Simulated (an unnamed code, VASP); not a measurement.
## Cross-check of SnTeSe between VASP and the unnamed code

Wanted: the spread between two codes on one cell, functional and k mesh. The cell is taken from a series of runs on this material, whose earlier steps may have relaxed, scaled, displaced or heated it; both programs get it as it stands.

Main program and level: unnamed code; plane waves, with VASP 6.6.1 beside it; PBEsol.

### 1. The structure

The cell holds 3 atoms: 1 Sn, 1 Se and 1 Te. Cell: a = 3.911 Å, b = 3.911 Å, c = 30.000 Å, α = 90.0°, β = 90.0°, γ = 120.0°. Vacuum lies along c.

### 2. VASP: zone-centre phonons, PBEsol

Second derivatives magnify differences that forces hide, and they need a tight electronic threshold.

Lines of VASP's logs that name or quote its potential files are left out.

The input, INCAR:

```
SYSTEM = SnTeSe
PREC = Accurate
ENCUT = 500
EDIFF = 1E-08
NELM = 200
ISMEAR = 0
SIGMA = 0.05
LREAL = .FALSE.
ALGO = Normal
GGA = PS
NBANDS = 20
ISPIN = 2
MAGMOM = 0 0 0
LORBIT = 11
LWAVE = .FALSE.
LCHARG = .FALSE.
ISIF = 2
IBRION = 8
LASPH = .TRUE.
GGA_COMPAT = .FALSE.
NELMDL = -8
KPAR = 2
```

The input, POSCAR:

```
SnTeSe
1.0
    3.9113419003      0.0000000000      0.0000000000
   -1.9556709502      3.3873214486      0.0000000000
    0.0000000000      0.0000000000     30.0000000000
Sn Se Te
1 1 1
Direct
    0.0000000000      0.0000000000      0.3354427752
    0.3333333333      0.6666666667      0.3871623255
    0.6666666667      0.3333333333      0.2740615658
```

The input, KPOINTS:

```
Automatic mesh
0
Gamma
12 12 1
0 0 0
```

PAW data sets: Sn_d, Se and Te (PBE family, release 64).

Command:

```bash
$ mpirun -np 2 vasp_std
```

Numbers of over 12 decimals in the logs are rounded to 6 here.

What it wrote:

```text
[banner, memory and clock lines left out]
running    2 mpi-ranks, on    1 nodes
 distrk:  each k-point on    1 cores,    2 groups
 distr:  one band on    1 cores,    1 groups

 POSCAR found type information on POSCAR SnSeTe
 POSCAR found :  3 types and       3 ions
|                                                                             |
|               ----> ADVICE to this user running VASP <----                  |
|                                                                             |
|     You enforced a specific xc type in the INCAR file but a different       |
|     [... a line on the potential file left out ...]
|     I HOPE YOU KNOW WHAT YOU ARE DOING!                                     |
|                                                                             |

 LDA part: xc-table for (Slater+PW92), standard interpolation
 POSCAR, INCAR and KPOINTS ok, starting setup
 FFT: planning ... GRIDC
 FFT: planning ... GRID_SOFT
 FFT: planning ... GRID
 WAVECAR not read
 entering main loop
       N       E                     dE             d eps       ncg     rms          rms(c)
DAV:   1     0.165763502961E+03    0.16576E+03   -0.10006E+04  1824   0.925E+02
DAV:   2     0.593767536242E+01   -0.15983E+03   -0.15595E+03  2008   0.204E+02
DAV:   3    -0.117320177499E+02   -0.17670E+02   -0.17584E+02  2004   0.797E+01
DAV:   4    -0.122637696070E+02   -0.53175E+00   -0.53080E+00  2096   0.162E+01
DAV:   5    -0.122766899218E+02   -0.12920E-01   -0.12920E-01  2268   0.235E+00
DAV:   6    -0.122768348498E+02   -0.14493E-03   -0.14493E-03  2120   0.225E-01
DAV:   7    -0.122768411330E+02   -0.62832E-05   -0.62829E-05  2340   0.425E-02
DAV:   8    -0.122768412279E+02   -0.94832E-07   -0.94947E-07  2156   0.522E-03    0.630E+00
DAV:   9    -0.121045011498E+02    0.17234E+00   -0.45532E-01  2072   0.593E+00    0.370E+00
DAV:  10    -0.120837068641E+02    0.20794E-01   -0.25153E-01  1752   0.325E+00    0.746E-01
DAV:  11    -0.120788488946E+02    0.48580E-02   -0.41292E-02  1864   0.124E+00    0.273E-01
DAV:  12    -0.120779407259E+02    0.90817E-03   -0.39484E-03  1960   0.545E-01    0.199E-01
DAV:  13    -0.120778105831E+02    0.13014E-03   -0.10810E-03  2032   0.159E-01    0.934E-02
DAV:  14    -0.120777912306E+02    0.19352E-04   -0.34608E-04  1952   0.880E-02    0.345E-02
[...]
DAV:  25    -0.120780098936E+02   -0.55601E-06   -0.83356E-10  1768   0.248E-04    0.203E-04
DAV:  26    -0.120780117724E+02   -0.18788E-05   -0.24685E-08  1432   0.378E-04    0.115E-04
DAV:  27    -0.120780124311E+02   -0.65868E-06   -0.44124E-09  1648   0.182E-04    0.716E-05
DAV:  28    -0.120780126228E+02   -0.19177E-06    0.59092E-10  1736   0.800E-05    0.390E-05
DAV:  29    -0.120780128983E+02   -0.27546E-06   -0.96398E-10  1440   0.128E-04    0.303E-05
DAV:  30    -0.120780129513E+02   -0.53029E-07    0.10246E-09  1736   0.461E-05    0.197E-05
DAV:  31    -0.120780129952E+02   -0.43842E-07    0.94759E-10  1496   0.438E-05    0.566E-06
DAV:  32    -0.120780130028E+02   -0.76620E-08    0.11894E-09  1472   0.163E-05
   1 F= -.12078013E+02 E0= -.12077549E+02  d E =-.928912E-03  mag=     0.0000
 Linear response reoptimize wavefunctions to high precision
DAV:   1    -0.120780130062E+02   -0.33519E-08    0.11970E-09  1544   0.967E-06
DAV:   2    -0.120780130061E+02    0.83674E-10    0.12093E-09  1184   0.384E-06
DAV:   3    -0.120780130061E+02   -0.52751E-10    0.12101E-09  1120   0.225E-06
 Linear response DOF=           6
 Linear response progress:
  Degree of freedom:   1/  6
       N       E                     dE             d eps       ncg     rms          rms(c)
RMM:   1    -0.209664210138E+00   -0.20966E+00    0.69344E-01  6954   0.122E+01
RMM:   2    -0.215192875839E+00   -0.55287E-02   -0.13962E-02 10816   0.840E-01    0.731E-02
RMM:   3    -0.215154823573E+00    0.38052E-04   -0.11703E-03 11712   0.226E-01    0.386E-02
RMM:   4    -0.214977057615E+00    0.17777E-03   -0.11081E-04 12050   0.705E-02    0.179E-02
RMM:   5    -0.214895541949E+00    0.81516E-04   -0.16882E-05 12072   0.276E-02    0.426E-03
RMM:   6    -0.214899105117E+00   -0.35632E-05   -0.21140E-06 13252   0.102E-02    0.242E-03
RMM:   7    -0.214907842448E+00   -0.87373E-05   -0.43501E-07 12687   0.414E-03    0.214E-04
RMM:   8    -0.214906338457E+00    0.15040E-05   -0.12302E-07 13196   0.171E-03    0.211E-04
RMM:   9    -0.214906945093E+00   -0.60664E-06   -0.98910E-08 12848   0.811E-04    0.472E-05
RMM:  10    -0.214906866719E+00    0.78375E-07   -0.34580E-08 13651   0.376E-04    0.224E-05
RMM:  11    -0.214906828274E+00    0.38445E-07   -0.16258E-08 13360   0.190E-04    0.109E-05
RMM:  12    -0.214906809199E+00    0.19075E-07   -0.63145E-09 13096   0.104E-04    0.904E-06
RMM:  13    -0.214906778862E+00    0.30337E-07   -0.41983E-09 13184   0.594E-05    0.240E-06
RMM:  14    -0.214906754860E+00    0.24002E-07    0.48718E-10 13282   0.346E-05    0.847E-07
RMM:  15    -0.214906756560E+00   -0.17002E-08   -0.58103E-09 11935   0.219E-05    0.211E-06
 first order change of Fermi-energy  -0.32627E-04
 force on displaced ion       1 direction 1 :  -4.258  -0.000   0.000
 Linear response progress:
  Degree of freedom:   2/  6
       N       E                     dE             d eps       ncg     rms          rms(c)
RMM:   1    -0.236459401401E+00   -0.23646E+00    0.66579E-01  1808   0.121E+01
[...]
RMM:  12    -0.239788709083E+00   -0.50707E-06   -0.83733E-09  3126   0.371E-04    0.124E-04
RMM:  13    -0.239788437967E+00    0.27112E-06    0.21000E-09  3236   0.193E-04    0.857E-05
RMM:  14    -0.239787825214E+00    0.61275E-06    0.20032E-08  3140   0.205E-04    0.257E-05
RMM:  15    -0.239787869674E+00   -0.44460E-07    0.11801E-08  3336   0.663E-05    0.161E-05
RMM:  16    -0.239787950841E+00   -0.81167E-07   -0.16121E-09  3182   0.426E-05    0.640E-06
RMM:  17    -0.239787943799E+00    0.70421E-08    0.22525E-09  3250   0.214E-05    0.495E-06
 first order change of Fermi-energy   0.10963E+01
 force on displaced ion       1 direction 3 :  -0.000  -0.000 -12.404
 Linear response progress:
  Degree of freedom:   3/  6
       N       E                     dE             d eps       ncg     rms          rms(c)
RMM:   1    -0.800638954438E-01   -0.80064E-01    0.78677E-02 13728   0.134E+00
RMM:   2    -0.791463716448E-01    0.91752E-03   -0.29500E-03 10184   0.275E-01    0.826E-02
RMM:   3    -0.793120802357E-01   -0.16571E-03   -0.19770E-04 11310   0.779E-02    0.430E-02
RMM:   4    -0.795359181711E-01   -0.22384E-03   -0.52451E-05 11718   0.397E-02    0.654E-03
RMM:   5    -0.795526607940E-01   -0.16743E-04   -0.55303E-06 12619   0.128E-02    0.340E-03
RMM:   6    -0.795446120383E-01    0.80488E-05   -0.45349E-07 12281   0.322E-03    0.110E-03
RMM:   7    -0.795480710130E-01   -0.34590E-05   -0.16872E-07 12336   0.114E-03    0.418E-04
RMM:   8    -0.795489092127E-01   -0.83820E-06   -0.85961E-08 12488   0.432E-04    0.520E-05
RMM:   9    -0.795488944876E-01    0.14725E-07    0.21829E-07 13358   0.143E-04    0.263E-05
RMM:  10    -0.795488015581E-01    0.92929E-07   -0.31995E-08 12580   0.510E-05    0.633E-06
RMM:  11    -0.795488147392E-01   -0.13181E-07   -0.40112E-08 12939   0.200E-05    0.482E-06
RMM:  12    -0.795488375259E-01   -0.22787E-07    0.41531E-09 11887   0.961E-06    0.197E-06
RMM:  13    -0.795488402279E-01   -0.27020E-08    0.81146E-09 10669   0.443E-06    0.888E-07
 first order change of Fermi-energy   0.55815E-04
 force on displaced ion       2 direction 1 :  -2.746  -0.000  -0.000
 Linear response progress:
  Degree of freedom:   4/  6
       N       E                     dE             d eps       ncg     rms          rms(c)
RMM:   1    -0.113926389350E+00   -0.11393E+00    0.81281E-02  3414   0.141E+00
RMM:   2    -0.112191012742E+00    0.17354E-02   -0.27223E-03  2784   0.245E-01    0.849E-02
RMM:   3    -0.111932039539E+00    0.25897E-03   -0.24452E-04  3024   0.807E-02    0.433E-02
RMM:   4    -0.111880990147E+00    0.51049E-04   -0.57611E-05  2942   0.384E-02    0.258E-02
RMM:   5    -0.111848000642E+00    0.32990E-04   -0.27888E-05  3006   0.276E-02    0.858E-03
RMM:   6    -0.111840853907E+00    0.71467E-05   -0.24866E-06  3140   0.918E-03    0.321E-03
RMM:   7    -0.111841296640E+00   -0.44273E-06   -0.61913E-07  2988   0.361E-03    0.936E-04
RMM:   8    -0.111843903181E+00   -0.26065E-05   -0.12042E-07  2937   0.176E-03    0.359E-04
RMM:   9    -0.111845662186E+00   -0.17590E-05   -0.33694E-08  3056   0.697E-04    0.172E-04
RMM:  10    -0.111846841601E+00   -0.11794E-05   -0.25822E-08  3089   0.459E-04    0.101E-04
RMM:  11    -0.111849091920E+00   -0.22503E-05   -0.13167E-07  3033   0.580E-04    0.848E-05
RMM:  12    -0.111849626059E+00   -0.53414E-06   -0.70229E-08  3183   0.247E-04    0.438E-05
RMM:  13    -0.111849855658E+00   -0.22960E-06    0.11997E-07  3070   0.143E-04    0.268E-05
RMM:  14    -0.111849842554E+00    0.13104E-07    0.81661E-08  3301   0.630E-05    0.157E-05
RMM:  15    -0.111849822593E+00    0.19961E-07   -0.15046E-08  3146   0.893E-05    0.978E-06
RMM:  16    -0.111849831883E+00   -0.92905E-08    0.11771E-08  3179   0.269E-05    0.696E-06
 first order change of Fermi-energy  -0.23410E+00
 force on displaced ion       2 direction 3 :  -0.000  -0.000  -8.091
 Linear response progress:
  Degree of freedom:   5/  6
       N       E                     dE             d eps       ncg     rms          rms(c)
RMM:   1    -0.431155120475E-01   -0.43116E-01    0.27329E-02 13446   0.867E-01
RMM:   2    -0.426997094497E-01    0.41580E-03   -0.20675E-03 10530   0.235E-01    0.581E-02
RMM:   3    -0.427930549515E-01   -0.93346E-04   -0.15168E-04 11488   0.689E-02    0.398E-02
RMM:   4    -0.428729964184E-01   -0.79941E-04   -0.18120E-05 11910   0.257E-02    0.137E-02
RMM:   5    -0.429113900744E-01   -0.38394E-04   -0.31552E-06 12172   0.102E-02    0.243E-03
RMM:   6    -0.429063648528E-01    0.50252E-05   -0.30558E-07 12040   0.305E-03    0.625E-04
RMM:   7    -0.429080175156E-01   -0.16527E-05   -0.10857E-07 12372   0.915E-04    0.217E-04
RMM:   8    -0.429080224624E-01   -0.49468E-08   -0.86672E-08 12748   0.315E-04    0.477E-05
 first order change of Fermi-energy  -0.14697E-04
 force on displaced ion       3 direction 1 :  -2.213  -0.000   0.000
 Linear response progress:
  Degree of freedom:   6/  6
       N       E                     dE             d eps       ncg     rms          rms(c)
RMM:   1    -0.776830475083E-01   -0.77683E-01    0.45218E-02  3416   0.101E+00
RMM:   2    -0.768559312644E-01    0.82712E-03   -0.23481E-03  2950   0.224E-01    0.982E-02
RMM:   3    -0.766591286674E-01    0.19680E-03   -0.24008E-04  3068   0.771E-02    0.607E-02
RMM:   4    -0.766635439487E-01   -0.44153E-05   -0.52983E-05  2838   0.335E-02    0.346E-02
RMM:   5    -0.766355713443E-01    0.27973E-04   -0.11612E-05  3044   0.180E-02    0.112E-02
RMM:   6    -0.766349278720E-01    0.64347E-06   -0.10165E-06  2902   0.604E-03    0.679E-03
RMM:   7    -0.766332281304E-01    0.16997E-05   -0.33002E-07  3052   0.313E-03    0.128E-03
RMM:   8    -0.766343458187E-01   -0.11177E-05   -0.42528E-08  3142   0.108E-03    0.545E-04
RMM:   9    -0.766369664571E-01   -0.26206E-05   -0.76432E-08  3107   0.876E-04    0.303E-04
RMM:  10    -0.766375659620E-01   -0.59950E-06    0.27126E-09  3264   0.315E-04    0.163E-04
RMM:  11    -0.766395099179E-01   -0.19440E-05   -0.53011E-08  2936   0.518E-04    0.122E-04
RMM:  12    -0.766395627435E-01   -0.52826E-07   -0.46678E-07  3218   0.157E-04    0.539E-05
RMM:  13    -0.766398409787E-01   -0.27824E-06   -0.34432E-08  3145   0.218E-04    0.293E-05
RMM:  14    -0.766398725082E-01   -0.31529E-07    0.10417E-07  3319   0.797E-05    0.284E-05
RMM:  15    -0.766398697831E-01    0.27251E-08    0.17316E-08  3147   0.458E-05    0.183E-05
 first order change of Fermi-energy  -0.86123E+00
 force on displaced ion       3 direction 3 :   0.000   0.000  -6.511
 Linear response finished
```

Parts of OUTCAR (step 2):

```text
ion  position               nearest neighbor table
   1  0.000  0.000  0.335-   2 2.74   2 2.74   2 2.74   3 2.91   3 2.91   3 2.91
   2  0.333  0.667  0.387-   1 2.74   1 2.74   1 2.74
   3  0.667  0.333  0.274-   1 2.91   1 2.91   1 2.91

  LATTYP: Found a hexagonal cell.
 ALAT       =     3.9113419003
 C/A-ratio  =     7.6700019494

 Subroutine GETGRP returns: Found  6 space group operations
 (whereof  6 operations were pure point group operations)

The static configuration has the point symmetry C_3v.

 Found     19 irreducible k-points:

   k-points           NKPTS =     19   k-points in BZ     NKDIM =     19   number of bands    NBANDS=     20

   dimension x,y,z NGX =    30 NGY =   30 NGZ =  224
   dimension x,y,z NGXF=    60 NGYF=   60 NGZF=  448

   ENCUT  =  500.0 eV  36.75 Ry    6.06 a.u.   7.13  7.13 54.70*2*pi/ulx,y,z

   NELECT =      26.0000    total number of electrons

 k-points in reciprocal lattice and weights: Automatic mesh
   0.00000000  0.00000000  0.00000000       0.007
   0.08333333  0.00000000  0.00000000       0.042
   0.16666667  0.00000000  0.00000000       0.042
   0.25000000  0.00000000  0.00000000       0.042
   0.33333333  0.00000000  0.00000000       0.042
   0.41666667  0.00000000  0.00000000       0.042
   0.50000000  0.00000000  0.00000000       0.021
   0.08333333  0.08333333  0.00000000       0.042
   0.16666667  0.08333333  0.00000000       0.083
[...]
0.33333333  0.25000000  0.00000000       0.083
   0.33333333  0.33333333  0.00000000       0.014

 average (electrostatic) potential at core
       1-109.8631       2 -60.8748       3 -96.6886

  Total        0.0208177      0.0208177      0.1034625     -0.0000000      0.0000000     -0.0000000
  in kB        0.0839152      0.0839152      0.4170520     -0.0000000      0.0000000     -0.0000000
  external PRESSURE =       0.1949608 kB  Pullay stress =       0.0000000 kB

  energy-cutoff  :      500.00
  volume of cell :      397.47
      direct lattice vectors                 reciprocal lattice vectors
     3.911341900  0.000000000  0.000000000     0.255666732  0.147609256  0.000000000
    -1.955670950  3.387321449  0.000000000     0.000000000  0.295218513  0.000000000
     0.000000000  0.000000000 30.000000000     0.000000000  0.000000000  0.033333333

 POSITION                                       TOTAL-FORCE (eV/Angst)
 -----------------------------------------------------------------------------------
      0.00000      0.00000     10.06328         0.000000      0.000000      0.023082
     -0.00000      2.25821     11.61487         0.000000      0.000000      0.021753
      1.95567      1.12911      8.22185        -0.000000      0.000000     -0.044836
 -----------------------------------------------------------------------------------
    total drift:                               -0.000000     -0.000000     -0.001566

 Eigenvectors and eigenvalues of the dynamical matrix
 ----------------------------------------------------

   1 f  =    6.638924 THz    41.713588 2PiTHz  221.450659 cm-1    27.456370 meV
             X         Y         Z           dx          dy          dz
      0.000000  0.000000 10.063283     0.000000   -0.000000   -0.732960
     -0.000000  2.258214 11.614870     0.000000    0.000000    0.652064
      1.955671  1.129107  8.221847    -0.000000    0.000000    0.193862

   2 f  =    4.356329 THz    27.371621 2PiTHz  145.311489 cm-1    18.016320 meV
             X         Y         Z           dx          dy          dz
      0.000000  0.000000 10.063283     0.000000    0.000000    0.313034
     -0.000000  2.258214 11.614870    -0.000000   -0.000000    0.576306
      1.955671  1.129107  8.221847    -0.000000   -0.000000   -0.754905

   3 f  =    3.876753 THz    24.358354 2PiTHz  129.314545 cm-1    16.032953 meV
             X         Y         Z           dx          dy          dz
      0.000000  0.000000 10.063283     0.269375   -0.684605   -0.000000
     -0.000000  2.258214 11.614870    -0.237719    0.604152    0.000000
      1.955671  1.129107  8.221847    -0.070662    0.179583   -0.000000

   4 f  =    3.876753 THz    24.358354 2PiTHz  129.314545 cm-1    16.032953 meV
             X         Y         Z           dx          dy          dz
      0.000000  0.000000 10.063283     0.684605    0.269375   -0.000000
     -0.000000  2.258214 11.614870    -0.604152   -0.237719    0.000000
      1.955671  1.129107  8.221847    -0.179583   -0.070662    0.000000

   5 f  =    2.545247 THz    15.992256 2PiTHz   84.900288 cm-1    10.526289 meV
             X         Y         Z           dx          dy          dz
      0.000000  0.000000 10.063283     0.114438   -0.290845   -0.000000
     -0.000000  2.258214 11.614870     0.211702   -0.538044   -0.000000
      1.955671  1.129107  8.221847    -0.275948    0.701325   -0.000000

   6 f  =    2.545247 THz    15.992256 2PiTHz   84.900288 cm-1    10.526289 meV
             X         Y         Z           dx          dy          dz
      0.000000  0.000000 10.063283     0.290845    0.114438    0.000000
     -0.000000  2.258214 11.614870     0.538044    0.211702    0.000000
      1.955671  1.129107  8.221847    -0.701325   -0.275948    0.000000

   7 f/i=    0.001225 THz     0.007695 2PiTHz    0.040852 cm-1     0.005065 meV
             X         Y         Z           dx          dy          dz
      0.000000  0.000000 10.063283    -0.000000   -0.000000    0.603970
     -0.000000  2.258214 11.614870    -0.000000   -0.000000    0.492629
      1.955671  1.129107  8.221847    -0.000000   -0.000000    0.626527

   8 f/i=    0.014929 THz     0.093799 2PiTHz    0.497961 cm-1     0.061739 meV
             X         Y         Z           dx          dy          dz
      0.000000  0.000000 10.063283     0.560435    0.216747    0.000000
     -0.000000  2.258214 11.614870     0.460879    0.178244    0.000000
      1.955671  1.129107  8.221847     0.585995    0.226632    0.000000

   9 f/i=    0.014929 THz     0.093799 2PiTHz    0.497961 cm-1     0.061739 meV
             X         Y         Z           dx          dy          dz
      0.000000  0.000000 10.063283     0.216747   -0.560435   -0.000000
     -0.000000  2.258214 11.614870     0.178244   -0.460879   -0.000000
      1.955671  1.129107  8.221847     0.226632   -0.585995   -0.000000

 ELASTIC MODULI CONTR FROM IONIC RELAXATION (kBar)
 Direction    XX          YY          ZZ          XY          YZ          ZX
 --------------------------------------------------------------------------------
 XX         -43.9636    -24.2525    -79.9201      0.0000     16.9384     -0.0000
 YY         -24.2525    -43.9636    -79.9201      0.0000    -16.9384      0.0000
 ZZ         -79.9201    -79.9201   -190.2730      0.0000     -0.0000     -0.0000
 XY           0.0000      0.0000      0.0000     -9.8555      0.0000     27.0206
 YZ          16.9384    -16.9384     -0.0000      0.0000    -36.8546      0.0000
 ZX          -0.0000      0.0000     -0.0000     27.0206      0.0000    -86.3844
 --------------------------------------------------------------------------------

 magnetization (x)
# of ion       s       p       d       tot
------------------------------------------
    1       -0.000   0.000  -0.000   0.000
    2        0.000   0.000  -0.000   0.000
    3       -0.000  -0.000   0.000  -0.000
--------------------------------------------------
tot          0.000   0.000  -0.000   0.000
```

Energies printed during the response cycles are not total energies of the cell.

(Part 1 of 2 ends here.)

[Lines on the potential files, build, host, timing and source positions are cut from VASP's logs without a mark.]

[Logs are printed without paths, hosts, clocks, repeated set-up lines and the standing remarks that a program may print on its own settings, such as how far it seeks lower states.]

[Hosts, paths, dates, database ids (printed as entryN), source tags and the programs' standing remarks are cut or masked in the printed files.]

[VASP runs that did not converge can be left out without a line of their own.]
